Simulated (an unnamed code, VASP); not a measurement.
# OsAu (Au-Os stack, (100) layers): VASP beside the unnamed code

Wanted: the spread between two codes on one cell, functional and k mesh. Of the first pair: The structure shown is the end of the unnamed-code relaxation below.

Method: plane waves, with VASP 6.6.1 beside it; PBE, in the unnamed code.

### Step 1. The starting structure

The cell holds 2 atoms: 1 Au and 1 Os. Its edges and angles: a = 2.592 Å, b = 2.592 Å, c = 27.632 Å, α = 90.0°, β = 90.0°, γ = 90.0°. It derives from OsAu. Vacuum lies along c. The height across the vacuum is the one that the program set for its solve, not the one typed.

### Step 2. The unnamed code: relaxation, PBE

The unnamed code runs on its PAW soft_1 files.

This run makes the geometry at which the two programs are then compared.

input.yaml reads:

```yaml
crystal:
  lattice:
    - [2.70946, 0.0, 0.0]
    - [0.0, 2.70946, 0.0]
    - [0.0, 0.0, 12.91588]
  atoms:
    - { symbol: Au, position: [0.0, 0.0, 0.42583241] }
    - { symbol: Os, position: [0.5, 0.5, 0.57416759] }
  periodic: [true, true, false]
kpoints:
  mp_grid: { grid: [8, 8, 1] }
hamiltonian:
  xc: pbe
  pseudopotentials: { kind: paw, paw: { folder: soft_1 } }
scf:
  occupations: { method: gaussian, width: 0.1 }
output:
  forces: true
  stress: true
  eigenvalues: true
relax:
  adjacent_minimum: "off"
  f_tol: 0.05
  max_steps: 80
  cell: { stress_2d_tol: 0.02 }
```

Started as:

```sh
dft run input.yaml --threads 8 --pin off --max-ram 20480MiB --backend cpu --events-out ev --progress --plain --runs-dir out
```

Numbers of over 12 decimals in the logs are rounded to 6 here.

What it wrote:

```text
Warning: crystal.periodic: the lattice vector that does not repeat stood 0.000° off the slab's normal, 12.916 Å along it as the deck builds it. The run solves the slab on a vector along the normal, 27.632 Å long, with every atom where it was (on the deck's vector they left 11.00 Å outside them, and the widest stretch free of ions among them is 1.92 Å). A fractional position that the run reports is one of the run's ce [...]
The last accepted step is kept in <dir> (removed where the run ends without a failure and the disk answers)
crystal.periodic: the lattice vector that does not repeat stood 0.000° off the slab's normal, 12.916 Å along it as the deck builds it. The run solves the slab on a vector along the normal, 27.632 Å long, with every atom where it was (on the deck's vector they left 11.00 Å outside them, and the widest stretch free of ions among them is 1.92 Å). A fractional position that the run reports is one of the run's cell, which [...]
Engine: dft, aarch64-unknown-linux-gnu
Pseudopotentials: kind: paw
Pseudopotential: Au, paw, valence charge 19, recommended cutoff 420 eV (normal), soft_1/Au.paw
Pseudopotential: Os, paw, valence charge 16, recommended cutoff 420 eV (normal), soft_1/Os.paw
Functional definition: PBE
  parameter kappa = 0.804
  parameter beta = 0.066725
  exchange = pbe_x(kappa = kappa, mu = beta*pi^2/3)
  correlation = pbe_c(beta = beta)
Crystal: 2 atoms, lattice volume = 202.850 Å³
Basis set: ecut = 420 eV, 4065 PW (Γ), exchange–correlation on 40×40×384 points (8 copies of the dense FFT grid, shifted against one another)
Bands: 22, of which v1, the nominal top of the filled ones, is band 18 counted from 1 (17 counted from 0)
Symmetry: 8 space group operations
Space group: P4mm (ITA 99), of the structure as read, at distance tolerance 5.9e-5 Å
k-points: 15 of 64
Non-local potential: Au, projectors of the file, l = 0: 3, l = 1: 2, l = 2: 2, l = 3: 1
Non-local potential: Os, projectors of the file, l = 0: 3, l = 1: 2, l = 2: 2, l = 3: 1
PAW form: soft (Blöchl's): semilocal exchange-correlation on the pseudo side does not see the compensation charge
PAW one-centre angular grid: Au, 590 points (default); XC on 64 Gauss nodes
PAW one-centre angular grid: Os, 590 points (default); XC on 64 Gauss nodes
Initial density: superposition of atomic densities (neutral atoms: chi_scale 0, normalization atom)
Initial wavefunctions: pseudopotential atomic-orbital guess
Functional: x = pbe(κ = 0.804, μ = 0.219515), c = pbe(β = 0.066725)
SCF iter   1: F=—  HF=-24535.567845 eV  |F-HF|=—  |Δ(HF+E_count)|=         —  Δρ=5.67e-2  dr2=3.00e1  ethr=3.10e-3  ⟨swp⟩=12.9  Hψ=2730  notcnv=0
preconditioner: auto → LDOS  [metal: Δε(μ)=0.067 eV  Ē_g=6.848 eV  σ=0.100 eV  W_gap=0.36  n_scr=16 (ndim 8)  ℏωp=11.4 eV  f_vac=0.776  D(μ)=3.69/eV (n_scr^D=14)  β→1.0]
SCF iter   2: F=—  HF=-24534.313368 eV  |F-HF|=—  |Δ(HF+E_count)|=    1.25e0  Δρ=2.62e-2  dr2=4.95e0  ethr=3.10e-3  ⟨swp⟩=3.7  Hψ=989  notcnv=0  defer=6
[...]
SCF iter   7: F=—  HF=-24534.190308 eV  |F-HF|=—  |Δ(HF+E_count)|=   2.19e-5  Δρ=1.53e-5  dr2=1.49e-6  ethr=2.99e-8  ⟨swp⟩=3.3  Hψ=611  notcnv=0  defer=1
SCF iter   8: F=—  HF=-24534.190366 eV  |F-HF|=—  |Δ(HF+E_count)|=   5.84e-5  Δρ=5.79e-6  dr2=1.79e-7  ethr=4.26e-9  ⟨swp⟩=3.3  Hψ=624  notcnv=0  defer=1
SCF iter   9: F=—  HF=-24534.190366 eV  |F-HF|=—  |Δ(HF+E_count)|=   2.01e-8  Δρ=3.30e-6  dr2=5.96e-8  ethr=5.12e-10  ⟨swp⟩=3.7  Hψ=689  notcnv=0  defer=1
SCF iter  10: F=—  HF=-24534.190366 eV  |F-HF|=—  |Δ(HF+E_count)|=   4.69e-8  Δρ=8.34e-7  dr2=3.35e-9  ethr=1.70e-10  ⟨swp⟩=3.0  Hψ=557  notcnv=0  defer=1
SCF iter  11: F=—  HF=-24534.190366 eV  |F-HF|=—  |Δ(HF+E_count)|=   4.32e-9  Δρ=2.37e-7  dr2=3.35e-10  ethr=9.58e-12  ⟨swp⟩=3.3  Hψ=721  notcnv=0  defer=1
SCF iter  12: F=—  HF=-24534.190366 eV  |F-HF|=—  |Δ(HF+E_count)|=   1.71e-9  Δρ=6.22e-8  dr2=1.43e-11  ethr=1.00e-12  ⟨swp⟩=3.7  Hψ=676  notcnv=0  defer=1
SCF iter  13: F=-24534.190366 eV  HF=-24534.190366 eV  |F-HF|=7.28e-11  |Δ(HF+E_count)|=  2.87e-10  Δρ=1.76e-8  dr2=1.00e-12  ethr=1.00e-12  ⟨swp⟩=13.9  Hψ=2499  notcnv=0
SCF 4 converged in 13 iterations: F = -24534.190366 eV  dr2 = 1.00e-12
relax step   4: F+E_penalty+E_count = -24534.19036618 eV  Δ(F+E_penalty+E_count) = -1.775e-2 eV  max|allowed force component| = 5.341e-3 eV/Å  Δτ_max = 0.0037 Å  P = -0.670 N/m  Ω = 186.682 Å³  energy of the carried Pulay correction = +1.398e-3 eV  fix = [c, alpha, beta]  reactions: c -0.000 N/m  (13 SCF iters, accepted)
[...]
relax step   5: F+E_penalty+E_count = -24534.19130247 eV  Δ(F+E_penalty+E_count) = -9.363e-4 eV  max|allowed force component| = 1.227e-2 eV/Å  Δτ_max = 0.0044 Å  P = +0.006 N/m  Ω = 185.677 Å³  energy of the carried Pulay correction = +1.488e-3 eV  fix = [c, alpha, beta]  reactions: c +0.000 N/m  (6 SCF iters, dr2 threshold 2.00e-7 eV, accepted)
[...]
relax step   6: F+E_penalty+E_count = -24534.18987889 eV  Δ(F+E_penalty+E_count) = +1.424e-3 eV  max|allowed force component| = 1.243e-2 eV/Å  Δτ_max = 0.0000 Å  P = +0.006 N/m  Ω = 185.677 Å³  fix = [c, alpha, beta]  reactions: c +0.000 N/m  stress off target by 6.03e-3 N/m on what of the cell is left free  SCF on the basis re-selected at this cell (its energy is not comparable with the rows above)  (10 SCF iters)
basis re-selected at this cell: Δ(F+E_penalty+E_count) = +1.424e-3 eV, ΔP = -0.000 N/m vs the last step (what re-selecting the basis moved, of the pressure what is left beyond the Pulay correction that the steps carried, after the strain that the cell walked since its last selection, with what the two solves' SCF thresholds leave and, on support functions, any second-order correction that the steps lacked; it is no measure of the basis error at this ecutwfc). The dense FFT grid was sized anew with the basis: this SCF ran on 18×18×192 points, the steps before it on 20×20×192, so part of this shift can come from that change (see relax.cell in the input reference). [rest of the remark cut]
SCF converged after 10 iterations
Free energy (F): -24534.189879 eV
Harris-Foulkes:  -24534.189879 eV  (|F-HF|=2.55e-11)
Internal energy: -24534.170174 eV  (E = F + TS)
E sigma→0 (E₀):  -24534.180027 eV
Entropy (-TS):   -0.019704 eV (-9.852 meV/atom)
Fermi energy:    -5.662907 eV
--- Per-component energies (eV) ---
  E_band       = -1260.188501
  E_kinetic    = 1066.356302
  E_local      = -93563.257445  (includes V_loc(G=0)·N_el)
  E_nonlocal   = 295.967569
  E_hartree    = 46045.144062
  E_xc         = -446.185430
  E_vxc        = -503.623996  (∫ρ·V_xc dr)
  E_paw        = -18778.784458  (= ΣΔE_a)
  E_vpaw       = -645.921214  (= ΣTr[D̂ρ^β])
  E_aug_tail   = 0.002116  (compensation charges beyond the density's cutoff)
  E_ewald      = 40846.587109
  E_smearing   = -0.019704  (= −TS)
  E_closure    = -0.000000  (closes the sum)
  Σ components = -24534.189879   (vs F -24534.189879, Δ=0.00e0)
--- Forces (eV/Å), atoms counted from 1 ---
  atom   1  Au     0.00000000    -0.00000000    -0.01242852
  atom   2  Os    -0.00000000     0.00000000     0.01242869
  max |Σ_I F_I| component: 1.68e-7 eV/Å
--- 2D stress c σ (N/m, compression-positive) ---
        0.006033       0.000000       0.000000
        0.000000       0.006033       0.000000
        0.000000       0.000000       0.000000
  P = ½ c Tr σ = 0.0060 N/m
--- Band table (eV; the first three rows and the last of 15) ---
  k-point 0: bands = [... 14 lower, -8.1956, -7.2908, -7.0408, -5.0204, -4.7014, -4.7014, -3.2466, -0.3955]
  k-point 1: bands = [... 14 lower, -8.1463, -7.3730, -6.8936, -6.0522, -4.6396, -3.7675, -3.3521, -0.0778]
  k-point 2: bands = [... 14 lower, -8.1394, -7.9823, -7.2431, -5.7203, -4.8365, -4.5072, -1.6756, 0.8427]
  k-point 14: bands = [... 14 lower, -7.6273, -5.5277, -5.3580, -1.0314, -0.3327, -0.3327, 3.3317, 3.5098]
--- Relaxed structure (5 steps of the walk, 4 accepted, 1 SCFs on fresh bases) ---
  F+E_penalty+E_count = -24534.18987889 eV   max|allowed force component| = 1.243e-2 eV/Å   (the final SCF, on the basis selected at the relaxed cell)
  cell:  # Å, volume = 185.6772 Å³
    - [2.592239, 0, 0]
    - [0, 2.592239, 0]
    - [0, 0, 27.631759]
  atoms:
    - { symbol: Au, position: [-1.3774621322242509e-17, 0, 0.192094] }
    - { symbol: Os, position: [0.5, 0.5, 0.275334] }
```

The job ended after 8.3 s (8 threads of Arm Neoverse V2, shared host; peak memory 0.6 GiB).

### Step 3. VASP: single point, PBE, relaxed cell, pair 1

The same cell, functional, mesh and smearing now go to VASP, with its own data sets.

Lines of VASP's logs that name or quote its potential files are left out.

INCAR reads:

```
SYSTEM = OsAu
PREC = Accurate
ENCUT = 520
EDIFF = 1E-06
NELM = 120
ISMEAR = 0
SIGMA = 0.1
LREAL = .FALSE.
ALGO = Normal
GGA = PE
NBANDS = 15
LASPH = .TRUE.
LORBIT = 11
LWAVE = .FALSE.
LCHARG = .FALSE.
ISIF = 2
LDIPOL = .TRUE.
IDIPOL = 3
DIPOL = 0.5 0.5 0.234
LVHAR = .TRUE.
GGA_COMPAT = .FALSE.
NELMDL = -8
KPAR = 2
```

POSCAR reads:

```
OsAu
1.0
    2.5922392099      0.0000000000      0.0000000000
    0.0000000000      2.5922392099      0.0000000000
    0.0000000000      0.0000000000     27.6317587693
Au Os
1 1
Direct
    0.0000000000      0.0000000000      0.1920944014
    0.5000000000      0.5000000000      0.2753344043
```

KPOINTS reads:

```
Automatic mesh
0
Gamma
8 8 1
0 0 0
```

Potentials, in the order of the species: Au and Os (PBE family, release 64).

Started as:

```sh
mpirun -np 2 vasp_std
```

What it wrote:

```text
[banner, memory and clock lines left out]
running    2 mpi-ranks, on    1 nodes
 distrk:  each k-point on    1 cores,    2 groups
 distr:  one band on    1 cores,    1 groups

 POSCAR found type information on POSCAR AuOs
 POSCAR found :  2 types and       2 ions
 LDA part: xc-table for (Slater+PW92), standard interpolation
 POSCAR, INCAR and KPOINTS ok, starting setup
 FFT: planning ... GRIDC
 FFT: planning ... GRID_SOFT
 FFT: planning ... GRID
 WAVECAR not read
 entering main loop
       N       E                     dE             d eps       ncg     rms          rms(c)
DAV:   1     0.127546002236E+03    0.12755E+03   -0.64841E+03   450   0.920E+02
DAV:   2    -0.307426766530E+01   -0.13062E+03   -0.11972E+03   651   0.211E+02
DAV:   3    -0.122977796423E+02   -0.92235E+01   -0.90001E+01   576   0.597E+01
DAV:   4    -0.124366891504E+02   -0.13891E+00   -0.13689E+00   555   0.882E+00
DAV:   5    -0.124388895600E+02   -0.22004E-02   -0.22003E-02   619   0.943E-01
DAV:   6    -0.124389353357E+02   -0.45776E-04   -0.45775E-04   595   0.123E-01
DAV:   7    -0.124389368196E+02   -0.14839E-05   -0.14839E-05   643   0.188E-02
DAV:   8    -0.124389368792E+02   -0.59584E-07   -0.59755E-07   480   0.329E-03    0.139E+01
DAV:   9    -0.116702533062E+02    0.76868E+00   -0.18686E+00   576   0.129E+01    0.870E+00
DAV:  10    -0.119590679957E+02   -0.28881E+00   -0.24777E+00   640   0.139E+01    0.369E+00
DAV:  11    -0.119568710323E+02    0.21970E-02   -0.63174E+00   626   0.259E+01    0.453E+00
DAV:  12    -0.116106057486E+02    0.34627E+00   -0.78260E-01   584   0.777E+00    0.163E+00
DAV:  13    -0.115582297710E+02    0.52376E-01   -0.13749E-01   597   0.350E+00    0.393E-01
DAV:  14    -0.115564253525E+02    0.18044E-02   -0.17302E-02   613   0.107E+00    0.121E-01
[...]
DAV:  18    -0.115563365976E+02    0.11186E-04   -0.60248E-05   570   0.772E-02    0.197E-02
DAV:  19    -0.115563399137E+02   -0.33161E-05   -0.73301E-06   593   0.220E-02    0.101E-02
DAV:  20    -0.115563514760E+02   -0.11562E-04   -0.76143E-06   516   0.281E-02    0.518E-03
DAV:  21    -0.115563617055E+02   -0.10230E-04   -0.23333E-06   452   0.116E-02    0.454E-03
DAV:  22    -0.115563667056E+02   -0.50001E-05   -0.56035E-07   422   0.478E-03    0.210E-03
DAV:  23    -0.115563743637E+02   -0.76581E-05   -0.18672E-06   402   0.897E-03    0.208E-03
DAV:  24    -0.115563763032E+02   -0.19395E-05   -0.50869E-07   450   0.553E-03    0.626E-04
DAV:  25    -0.115563771986E+02   -0.89538E-06   -0.40349E-08   400   0.149E-03
   1 F= -.11556377E+02 E0= -.11546385E+02  d E =-.199840E-01
```

OUTCAR, selected parts (step 3):

```text
ion  position               nearest neighbor table
   1  0.000  0.000  0.192-   2 2.94   2 2.94   2 2.94   2 2.94
   2  0.500  0.500  0.275-   1 2.94   1 2.94   1 2.94   1 2.94

  LATTYP: Found a simple tetragonal cell.
 ALAT       =     2.5922392099
 C/A-ratio  =    10.6594170259

 Subroutine GETGRP returns: Found  8 space group operations
 (whereof  8 operations were pure point group operations)

The static configuration has the point symmetry C_4v.

 Found     15 irreducible k-points:

   k-points           NKPTS =     15   k-points in BZ     NKDIM =     15   number of bands    NBANDS=     15

   dimension x,y,z NGX =    20 NGY =   20 NGZ =  210
   dimension x,y,z NGXF=    40 NGYF=   40 NGZF=  420

   ENCUT  =  520.0 eV  38.22 Ry    6.18 a.u.   4.82  4.82 51.38*2*pi/ulx,y,z

   NELECT =      19.0000    total number of electrons

 k-points in reciprocal lattice and weights: Automatic mesh
   0.00000000  0.00000000  0.00000000       0.016
   0.12500000  0.00000000  0.00000000       0.062
   0.25000000  0.00000000  0.00000000       0.062
   0.37500000  0.00000000  0.00000000       0.062
   0.50000000  0.00000000  0.00000000       0.031
   0.12500000  0.12500000  0.00000000       0.062
   0.25000000  0.12500000  0.00000000       0.125
   0.37500000  0.12500000  0.00000000       0.125
   0.50000000  0.12500000  0.00000000       0.062
[...]
0.50000000  0.37500000  0.00000000       0.062
   0.50000000  0.50000000  0.00000000       0.016

 dipolmoment           0.000000      0.000000      0.002372 electrons x Angstroem

 average (electrostatic) potential at core
       1 -76.5481       2 -55.3942

 E-fermi :  -3.1480

 k-point     1 :       0.0000    0.0000    0.0000
  band No.  band energies     occupation
    ...
      5      -6.9312      2.00000
      6      -5.6780      2.00000
      7      -5.6780      2.00000
      8      -4.7633      2.00000
      9      -4.5350      2.00000
     10      -2.4820      0.00000
     11      -2.2009      0.00000
     12      -2.2009      0.00000
     13      -0.7582      0.00000
     14       2.1122      0.00000
    ...

 k-point     2 :       0.1250    0.0000    0.0000
  band No.  band energies     occupation
    ...
      6      -6.4035      2.00000
      7      -5.6289      2.00000
      8      -4.8658      2.00000
      9      -4.3653      2.00000
     10      -3.5336      2.00000
     11      -2.1396      0.00000
     12      -1.2719      0.00000
     13      -0.8303      0.00000
     14       2.4311      0.00000
     15       2.7070      0.00000

 k-point     3 :       0.2500    0.0000    0.0000
  band No.  band energies     occupation
    ...
      6      -5.7305      2.00000
      7      -5.6267      2.00000
      8      -5.4675      2.00000
      9      -4.7224      2.00000
     10      -3.1976      1.51713
     11      -2.3322      0.00000
     12      -2.0082      0.00000
     13       0.8520      0.00000
     14       3.3575      0.00000
     15       3.7846      0.00000

  Total       -0.0719592     -0.0719592      0.0033487      0.0000000      0.0000000      0.0000000
  in kB       -0.6209235     -0.6209235      0.0288950      0.0000000      0.0000000      0.0000000
  external PRESSURE =      -0.4043173 kB  Pullay stress =       0.0000000 kB

  energy-cutoff  :      520.00
  volume of cell :      185.68
      direct lattice vectors                 reciprocal lattice vectors
     2.592239210  0.000000000  0.000000000     0.385766868  0.000000000  0.000000000
     0.000000000  2.592239210  0.000000000     0.000000000  0.385766868  0.000000000
     0.000000000  0.000000000 27.631758769     0.000000000  0.000000000  0.036190241

 POSITION                                       TOTAL-FORCE (eV/Angst)
 -----------------------------------------------------------------------------------
      0.00000      0.00000      5.30791         0.000000     -0.000000     -0.012963
      1.29612      1.29612      7.60797         0.000000      0.000000      0.012963
 -----------------------------------------------------------------------------------
    total drift:                               -0.000000      0.000000      0.000316

  FREE ENERGIE OF THE ION-ELECTRON SYSTEM (eV)
  ---------------------------------------------------
  free  energy   TOTEN  =       -11.5563771986 eV

  energy  without entropy=      -11.5363931872  energy(sigma->0) =      -11.54638519

 vacuum level on the upper side and lower side of the slab         2.544         2.482

 total charge
# of ion       s       p       d       tot
------------------------------------------
    1        0.625   0.406   8.744   9.775
    2        0.636   0.425   5.916   6.977
--------------------------------------------------
tot          1.261   0.831  14.660  16.752

[... 3 further parts left out ...]
```

This run has no spin polarisation. Its electron count is odd, so without a moment it is a metal by construction.

### Step 4. Differences

Known differences besides the potentials themselves: the unnamed code cuts the interaction across the vacuum, VASP repeats the sheet with a dipole correction (LDIPOL); the data sets hold 35 valence electrons in the unnamed code (on its PAW soft_1 files) and 19 in VASP; the cutoff is 420 eV in the unnamed code and 520 eV in VASP. Total energies have different zeros and are not compared.

Where the cell holds vacuum, a pressure given here is an average over it and none of the material.

### Step 5. The unnamed code: relaxation, PBE

This run makes the geometry at which the two programs are then compared.

The structure compared here is the end of the unnamed-code relaxation.

input.yaml reads:

```yaml
crystal:
  lattice:
    - [2.5965671562, 0.0, 0.0]
    - [0.0, 2.5965671562, 0.0]
    - [0.0, 0.0, 27.6317587693]
  atoms:
    - { symbol: Au, position: [0.0, 0.0, 0.1924514159] }
    - { symbol: Os, position: [0.5, 0.5, 0.2749773898] }
  periodic: [true, true, false]
kpoints:
  mp_grid: { grid: [12, 12, 1] }
hamiltonian:
  xc: pbe
  pseudopotentials: { kind: paw, paw: { folder: soft_1 } }
scf:
  occupations: { method: methfessel_paxton, width: 0.2 }
output:
  forces: true
  stress: true
  eigenvalues: true
  write_density: true
  write_potential: true
  elf: true
  volumetric_format: npy
relax:
  adjacent_minimum: "off"
  f_tol: 0.001
  max_steps: 60
  cell: { stress_2d_tol: 0.002 }
```

Started as:

```sh
dft run input.yaml --threads 8 --pin off --max-ram 20480MiB --backend cpu --events-out ev --progress --plain --runs-dir out
```

What it wrote:

```text
[...]
Crystal: 2 atoms, lattice volume = 186.298 Å³
Basis set: ecut = 420 eV, 3665 PW (Γ), exchange–correlation on 36×36×384 points (8 copies of the dense FFT grid, shifted against one another)
Bands: 22, of which v1, the nominal top of the filled ones, is band 18 counted from 1 (17 counted from 0)
Symmetry: 8 space group operations
[...]
k-points: 28 of 144
[...]
k-point 27: bands = [... 14 lower, -7.5766, -5.5508, -5.2973, -1.1128, -0.3741, -0.3741, 3.2825, 3.5149]
--- Relaxed structure (3 steps of the walk, 2 accepted, 1 SCFs on fresh bases) ---
[...]
cell:  # Å, volume = 186.3143 Å³
    - [2.596682, 0.0, 0]
    - [0.0, 2.596682, 0.0]
    - [0, 0.0, 27.6317587693]
  atoms:
    - { symbol: Au, position: [0, 0.0, 0.192465] }
    - { symbol: Os, position: [0.5, 0.5, 0.274964] }
[key lines of the parts left out:]
SCF converged after 11 iterations
Free energy (F): -24534.139478 eV
Fermi energy:    -5.638954 eV
P = ½ c Tr σ = -0.0019 N/m
```

The job ended after 10 s (8 threads of Arm Neoverse V2, shared host; peak memory 0.61 GiB).

[end of part 1 of 2]

[Lines on the potential files, build, host, timing and source positions are cut from VASP's logs without a mark.]

[Logs are printed without paths, hosts, clocks, repeated set-up lines and the standing remarks that a program may print on its own settings, such as how far it seeks lower states.]

[Hosts, paths, dates, database ids (printed as entryN), source tags and the programs' standing remarks are cut or masked in the printed files.]

[VASP runs that did not converge can be left out without a line of their own.]
